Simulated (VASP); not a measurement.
# NdSbO4 (P6/mmm) in VASP: single point with PBE

Aim: the single point of NdSbO4 with PBE.

Everything below comes from runs of VASP 6.6.1. Logs are shortened: lines on timing, memory, paths and dates and some standing lists are left out, and cuts for length are marked.

## (1) The cell of the first run

The structure is hexagonal, space group P6/mmm (No. 191). The conventional cell has a = 4.147 Å, b = 4.147 Å, c = 8.691 Å, α = 90.00°, β = 90.00°, γ = 120.00°. Within 3.2 Å of Nd (site symmetry 6/mmm) lie 8 O at 2.39 to 2.44 Å. Sb (site symmetry 6/mmm) has 2 O at 1.90 Å within 2.5 Å. Within 3.2 Å of O (site symmetry -6m2) lie 3 O at 2.39 Å and 3 Nd at 2.39 Å. Within 2.5 Å of O (site symmetry 6mm) lie 1 Sb at 1.90 Å and 1 Nd at 2.44 Å.

The cell was generated, and may not be a known phase.

## (2) Single point, PBE

File INCAR:

```
SYSTEM = NdSbO4
PREC     = Accurate       ! precision mode
ENCUT    = 600            ! plane-wave cutoff, eV
EDIFF    = 1E-6           ! SCF threshold, eV
ISMEAR   = 0              ! smearing method
SIGMA    = 0.15           ! smearing width, eV
LREAL    = .False.        ! projectors in reciprocal space
LASPH    = .True.         ! aspherical terms in the spheres
NELM     = 200            ! most SCF steps
ALGO     = Normal         ! electronic algorithm
ISIF     = 2              ! what is computed and relaxed
LWAVE    = .False.        ! write WAVECAR
LCHARG   = .False.        ! write CHGCAR
GGA      = PE             ! functional
NBANDS   = 29             ! bands
GGA_COMPAT= .False.      
LMAXMIX  = 6              ! l up to which the mixer works
```

File KPOINTS:

```
regular mesh
0
Gamma
  3 3 2
  0 0 0
```

File POSCAR:

```
NdSbO4
1.0
    4.1466662908      0.0000000000      0.0000000000
   -2.0733331454      3.5911183488      0.0000000000
    0.0000000000      0.0000000000      8.6905628324
Nd Sb O
1 1 4
Direct
    0.0000000000      0.0000000000      0.0000000000
    0.0000000000      0.0000000000      0.5000000000
    0.3333333333      0.6666666667      0.0000000000
    0.6666666667      0.3333333333      0.0000000000
    0.0000000000      0.0000000000      0.2811641976
    0.0000000000      0.0000000000      0.7188358024
```

Potentials or basis: VASP PAW PBE potentials, release 64 (Nd_3, Sb, O), 4f in core.

Run with:

```
cat potpaw_PBE.64/Nd_3/POTCAR potpaw_PBE.64/Sb/POTCAR potpaw_PBE.64/O/POTCAR > POTCAR
mpirun -np 1 vasp_std > vasp.out
```

OUTCAR:

```text
SYSTEM = NdSbO4
   PREC = Accurate
   ENCUT = 600
   EDIFF = 1E-6
   ISMEAR = 0
   LREAL = .False.
   LASPH = .True.
   NELM = 200
   ISIF = 2
   GGA = PE

 ion  position               nearest neighbor table
   1  0.000  0.000  0.000-   3 2.39   4 2.39   3 2.39   4 2.39   4 2.39   3 2.39   5 2.44   6 2.44

   2  0.000  0.000  0.500-   5 1.90   6 1.90
   3  0.333  0.667  0.000-   1 2.39   1 2.39   1 2.39
   4  0.667  0.333  0.000-   1 2.39   1 2.39   1 2.39
   5  0.000  0.000  0.281-   2 1.90   1 2.44
   6  0.000  0.000  0.719-   2 1.90   1 2.44

  LATTYP: Found a hexagonal cell.
 ALAT       =     4.1466662908
 C/A-ratio  =     2.0957950852

  Lattice vectors:

 A1 = (   4.1466662908,   0.0000000000,   0.0000000000)
 A2 = (  -2.0733331454,   3.5911183488,   0.0000000000)
 A3 = (   0.0000000000,   0.0000000000,   8.6905628324)

Analysis of symmetry for initial positions (statically):
=====================================================================
 Subroutine PRICEL returns:
 Original cell was already a primitive cell.

 Routine SETGRP: Setting up the symmetry group for a
 hexagonal supercell.

 Subroutine GETGRP returns: Found 24 space group operations
 (whereof 24 operations were pure point group operations)
 out of a pool of 24 trial point group operations.

The static configuration has the point symmetry D_6h.

Analysis of symmetry for dynamics (positions and initial velocities):
=====================================================================
 Subroutine PRICEL returns:
 Original cell was already a primitive cell.

 Routine SETGRP: Setting up the symmetry group for a
 hexagonal supercell.

 Subroutine GETGRP returns: Found 24 space group operations
 (whereof 24 operations were pure point group operations)
 out of a pool of 24 trial point group operations.

The dynamic configuration has the point symmetry D_6h.

 Subroutine INISYM returns: Found 24 space group operations
 (whereof 24 operations are pure point group operations),
 and found     1 'primitive' translations

----------------------------------------------------------------------------------------

                                     Primitive cell

  volume of cell :     129.4126

  direct lattice vectors                    reciprocal lattice vectors
     4.146666291  0.000000000  0.000000000     0.241157578  0.139232393  0.000000000
    -2.073333145  3.591118349  0.000000000     0.000000000  0.278464785  0.000000000
     0.000000000  0.000000000  8.690562832     0.000000000  0.000000000  0.115067346

  length of vectors
     4.146666291  4.146666291  8.690562832     0.278464785  0.278464785  0.115067346

  position of ions in fractional coordinates (direct lattice)
     0.000000000  0.000000000  0.000000000
     0.000000000  0.000000000  0.500000000
     0.333333333  0.666666667  0.000000000
     0.666666667  0.333333333  0.000000000
     0.000000000  0.000000000  0.281164198
     0.000000000  0.000000000  0.718835802

  ion indices of the primitive-cell ions
   primitive index   ion index
                 1           1
                 2           2
                 3           3
                 4           4
                 5           5
                 6           6

----------------------------------------------------------------------------------------

 KPOINTS: regular mesh

Automatic generation of k-mesh.
 Grid dimensions read from file:
 generate k-points for:    3    3    2

 Generating k-lattice:

  Cartesian coordinates                     Fractional coordinates (reciprocal lattice)
     0.080385859  0.046410798  0.000000000     0.333333333 -0.000000000  0.000000000
     0.000000000  0.092821595  0.000000000     0.000000000  0.333333333  0.000000000
     0.000000000  0.000000000  0.057533673     0.000000000  0.000000000  0.500000000

  Length of vectors
     0.092821595  0.092821595  0.057533673

  Shift w.r.t. Gamma in fractional coordinates (k-lattice)
     0.000000000  0.000000000  0.000000000

 Subroutine IBZKPT returns following result:
 ===========================================

 Found      6 irreducible k-points:

 Following reciprocal coordinates:
            Coordinates               Weight
  0.000000  0.000000  0.000000      1.000000
  0.333333  0.000000  0.000000      6.000000
  0.333333  0.333333  0.000000      2.000000
  0.000000  0.000000  0.500000      1.000000
  0.333333  0.000000  0.500000      6.000000
  0.333333  0.333333  0.500000      2.000000
   k-points           NKPTS =      6   k-points in BZ     NKDIM =      6   number of bands    NBANDS=     29
   number of dos      NEDOS =    301   number of ions     NIONS =      6
   total plane-waves  NPLWV =  90720
   dimension x,y,z NGX =    36 NGY =   36 NGZ =   70
   dimension x,y,z NGXF=    72 NGYF=   72 NGZF=  140
   ions per type =               1   1   4
   NGX,Y,Z   is equivalent  to a cutoff of  14.43, 14.43, 13.39 a.u.
   NGXF,Y,Z  is equivalent  to a cutoff of  28.87, 28.87, 26.78 a.u.
 SYSTEM =  NdSbO4
   PREC   = accura    normal or accurate (medium, high low for compatibility)
   ISTART =      0    job   : 0-new  1-cont  2-samecut
   ICHARG =      2    charge: 1-file 2-atom 10-const
   ISPIN  =      1    spin polarized calculation?
   LNONCOLLINEAR =      F non collinear calculations
   LSORBIT =      F    spin-orbit coupling
   LASPH  =      T    aspherical Exc in radial PAW
   ENCUT  =  600.0 eV  44.10 Ry    6.64 a.u.   8.28  8.28 17.36*2*pi/ulx,y,z
   NELM   =    200;   NELMIN=  2; NELMDL= -5     # of ELM steps
   EDIFF  = 0.1E-05   stopping-criterion for ELM
   LREAL  =      F    real-space projection
   EDIFFG = 0.1E-04   stopping-criterion for IOM
   NSW    =      0    number of steps for IOM
   IBRION =     -1    ionic relax: 0-MD 1-quasi-New 2-CG
   NFREE  =      0    steps in history (QN), initial steepest desc. (CG)
   ISIF   =      2    stress and relaxation
   ISYM   =      2    0-nonsym 1-usesym 2-fastsym
   POTIM  = 0.5000    time-step for ionic-motion
   TEBEG  =    0.0;   TEEND  =   0.0 temperature during run
   PSTRESS=    0.0 pullay stress
   NELECT =      40.0000    total number of electrons
   NUPDOWN=      -1.0000    fix difference up-down
   EMIN   =  10.00;   EMAX   =-10.00  energy-range for DOS
   EFERMI =   0.00;   METHOD = LEGACY
   ISMEAR =     0;   SIGMA  =   0.15  broadening in eV -4-tet -1-fermi 0-gaus
   EFERMI_NEDOS =   21; number of points for ismear=-14 and -15
   IALGO  =     38    algorithm
   IMIX   =      4    mixing-type and parameters
     AMIX     =   0.40;   BMIX     =  1.00
     AMIX_MAG =   1.60;   BMIX_MAG =  1.00
  volume/ion in A,a.u.               =      21.57       145.55
  Fermi-wavevector in a.u.,A,eV,Ry     =   1.106885  2.091710 16.669789  1.225195
  Thomas-Fermi vector in A             =   2.243392
   LORBIT       =      0    0 simple, 1 ext, 2 COOP (PROOUT), +10 PAW based schemes
   GGA     = PE    functional components
   LHFCALC =     F    Hartree Fock is set to
   AEXX    =    0.0000 exact exchange contribution
   IVDW    =     0    specifies the selected vdW correction
   LEPSILON=     F    determine dielectric tensor
   LRPA    =     F    only Hartree local field effects (RPA)
 non-spin polarized calculation
 Gauss-broadening in eV      SIGMA  =   0.15
  energy-cutoff  :      600.00
  volume of cell :      129.41
 maximum number of plane-waves:      4362
 NGX is ok and might be reduce to    36
   NGX = 17   NGY = 17   NGZ = 35

 number of electron      40.0000001 magnetization

 Free energy of the ion-electron system (eV)
  ---------------------------------------------------
  ext. energy  EPLUGINS =         0.00000000
  ---------------------------------------------------
  free energy    TOTEN  =       -35.25413914 eV

  energy without entropy =      -35.17482719  energy(sigma->0) =      -35.21448316

 E-fermi :   0.4787     XC(G=0):  -8.3099

 val. band max:        0.4762550675   @ k =   0.3333   0.0000   0.5000
 cond. band min:       0.5315244873   @ k =   0.0000   0.0000   0.0000
 fundamental gap:      0.0552694197
 Fermi energy:         0.4786784935

 k-point     1 :       0.0000    0.0000    0.0000
  band No.  band energies     occupation
      1     -34.6664      2.00000
      2     -17.4447      2.00000
      3     -17.0609      2.00000
      4     -16.3698      2.00000
      5     -15.7606      2.00000
      6     -15.7606      2.00000
[... 21 lines left out ...]
     28       8.3540      0.00000
     29       9.0940      0.00000

 k-point     2 :       0.3333    0.0000    0.0000
  band No.  band energies     occupation
      1     -34.6354      2.00000
      2     -17.8426      2.00000
      3     -17.4148      2.00000
      4     -17.0179      2.00000
      5     -15.8803      2.00000
      6     -15.2865      2.00000
[... 21 lines left out ...]
     28       8.5915      0.00000
     29       9.2489      0.00000

 k-point     3 :       0.3333    0.3333    0.0000
  band No.  band energies     occupation
      1     -34.6197      2.00000
      2     -17.5162      2.00000
      3     -17.5162      2.00000
      4     -17.3998      2.00000
      5     -16.9964      2.00000
      6     -15.2719      2.00000
[... 21 lines left out ...]
     28       9.0562      0.00000
     29       9.5257      0.00000

 k-point     4 :       0.0000    0.0000    0.5000
  band No.  band energies     occupation
      1     -34.6664      2.00000
      2     -17.5241      2.00000
      3     -16.9141      2.00000
      4     -16.3698      2.00000
      5     -15.7606      2.00000
      6     -15.7606      2.00000
[... 21 lines left out ...]
     28       9.0861      0.00000
     29       9.5515      0.00000

 k-point     5 :       0.3333    0.0000    0.5000
  band No.  band energies     occupation
      1     -34.6354      2.00000
      2     -17.8426      2.00000
      3     -17.4824      2.00000
      4     -16.8916      2.00000
      5     -15.8803      2.00000
      6     -15.3764      2.00000
[... 21 lines left out ...]
     28       9.0895      0.00000
     29       9.7026      0.00000

 k-point     6 :       0.3333    0.3333    0.5000
  band No.  band energies     occupation
      1     -34.6197      2.00000
      2     -17.5162      2.00000
      3     -17.5162      2.00000
      4     -17.4614      2.00000
      5     -16.8803      2.00000
      6     -15.3556      2.00000
[... 21 lines left out ...]
     28       8.2952      0.00000
     29       9.4327      0.00000

------------------------ aborting loop because EDIFF is reached ----------------------------------------

  FORCE on cell =-STRESS in cart. coord.  units (eV):
  Direction    XX          YY          ZZ          XY          YZ          ZX
  --------------------------------------------------------------------------------------
  -------------------------------------------------------------------------------------
  Total       -0.0908351     -0.0908351      0.9423486      0.0000000      0.0000000     -0.0000000
  in kB       -1.1245728     -1.1245728     11.6666308      0.0000000      0.0000000     -0.0000000
  external PRESSURE =       3.1391617 kB  Pullay stress =       0.0000000 kB

 VOLUME and BASIS-vectors are now :
 -----------------------------------------------------------------------------
  energy-cutoff  :      600.00
  volume of cell :      129.41
      direct lattice vectors                 reciprocal lattice vectors
     4.146666291  0.000000000  0.000000000     0.241157578  0.139232393  0.000000000
    -2.073333145  3.591118349  0.000000000     0.000000000  0.278464785  0.000000000
     0.000000000  0.000000000  8.690562832     0.000000000  0.000000000  0.115067346

 POSITION                                       TOTAL-FORCE (eV/Angst)
 -----------------------------------------------------------------------------------
      0.00000      0.00000      0.00000         0.000000     -0.000000      0.000000
      0.00000      0.00000      4.34528         0.000000     -0.000000      0.000000
     -0.00000      2.39408      0.00000         0.000000     -0.000000     -0.000000
      2.07333      1.19704      0.00000        -0.000000      0.000000      0.000000
      0.00000      0.00000      2.44348        -0.000000     -0.000000     -0.264264
      0.00000      0.00000      6.24709         0.000000      0.000000      0.264264
 -----------------------------------------------------------------------------------
    total drift:                                0.000000      0.000000      0.000000

  FREE ENERGIE OF THE ION-ELECTRON SYSTEM (eV)
  ---------------------------------------------------
  free  energy   TOTEN  =       -35.2541391351 eV

  energy  without entropy=      -35.1748271892  energy(sigma->0) =      -35.21448316
```

Run time: 69 s. Hardware: 1 thread of Intel Xeon 8259CL, shared host; peak memory 0.3 GiB.

What came out:

```
Free energy            : -35.2541 eV
Pressure               : 0.3 GPa
Largest force          : 0.264 eV/Å
Band gap on the k mesh : zero (bands 20 and 21 overlap by 0.77 eV)
```

Forces on the atoms (eV/Å):
```
Nd   0.000  0.000  0.000
Sb   0.000  0.000  0.000
O    0.000  0.000  0.000
O    0.000  0.000  0.000
O    0.000  0.000 -0.264
O    0.000  0.000  0.264
```

Caveat: the k points lie up to 0.58 Å⁻¹ apart, too coarse for converged energies and pressures of a metal; spin-orbit coupling is left out, which moves the levels of the heavy elements; the 4f electrons are frozen in the core, so they carry no moment and show no levels; the run has no spin polarisation. Spin polarisation is off, so any magnetic state and its effect on volume and gap are missing.

The gap in the log of VASP goes by the Fermi energy; the results here count the filled bands.